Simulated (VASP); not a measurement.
A convergence study with VASP on Sb (a7): a few settings are varied, all else stays as given below, so the limit is that of these other settings. The cell's lengths are 1 % over those of the tabulated start and one atom is moved, so it is off equilibrium.

```
CELL_PARAMETERS angstrom
      3.99691    -2.17655     0.00000
      3.99691     2.17655     0.00000
      2.81166     0.00000     3.57873
ATOMIC_POSITIONS crystal
  Sb 0.23350 0.23350 0.23350
  Sb 0.77408 0.77408 0.76650
```

Level of theory: PBE GGA, VASP's PBE PAW potentials (set 64) (plane waves; VASP). The last row used: LREAL = Auto, 600 eV cut-off, 8×8×8 Γ-centred mesh, first-order Methfessel-Paxton smearing of 0.10 eV, potentials Sb.

```
setting                                        E (eV/atom)  pressure (GPa)  largest force (eV/Å)  plane waves
---------------------------------------------  -----------  --------------  --------------------  -----------
ENCUT = 300, LREAL = .FALSE., PREC = Normal        -4.1332            1.76                 0.350          748
ENCUT = 400, LREAL = .FALSE., PREC = Normal        -4.1333            1.76                 0.350         1142
ENCUT = 500, LREAL = .FALSE., PREC = Normal        -4.1334            1.76                 0.350         1596
ENCUT = 600, LREAL = .FALSE., PREC = Normal        -4.1335            1.76                 0.350         2095
ENCUT = 300, LREAL = .FALSE., PREC = Accurate      -4.1332            1.76                 0.350          748
ENCUT = 400, LREAL = .FALSE., PREC = Accurate      -4.1333            1.76                 0.350         1142
ENCUT = 500, LREAL = .FALSE., PREC = Accurate      -4.1334            1.76                 0.350         1596
ENCUT = 600, LREAL = .FALSE., PREC = Accurate      -4.1335            1.76                 0.350         2095
ENCUT = 300, LREAL = Auto, PREC = Normal           -4.1326            1.76                 0.368          748
ENCUT = 400, LREAL = Auto, PREC = Normal           -4.1333            1.74                 0.343         1142
ENCUT = 500, LREAL = Auto, PREC = Normal           -4.1354            1.80                 0.368         1596
ENCUT = 600, LREAL = Auto, PREC = Normal           -4.1346            1.76                 0.359         2095
ENCUT = 300, LREAL = Auto, PREC = Accurate         -4.1337            1.76                 0.352          748
ENCUT = 400, LREAL = Auto, PREC = Accurate         -4.1337            1.74                 0.350         1142
ENCUT = 500, LREAL = Auto, PREC = Accurate         -4.1341            1.77                 0.349         1596
ENCUT = 600, LREAL = Auto, PREC = Accurate         -4.1341            1.74                 0.347         2095
```

With LREAL = Auto and PREC = Normal, the energy and the largest force scatter with the cut-off, which is noise of the real-space projection. PREC = Accurate makes it smaller. With LREAL = .FALSE. the force stays at 0.350 eV/Å throughout.

Left out are rungs that failed or repeat a setting and relaxations that didn't move; long series are thinned to 24 rows.

The compound is Sb in the a7 structure. The cell was not relaxed at this level, forces remain on its atoms.
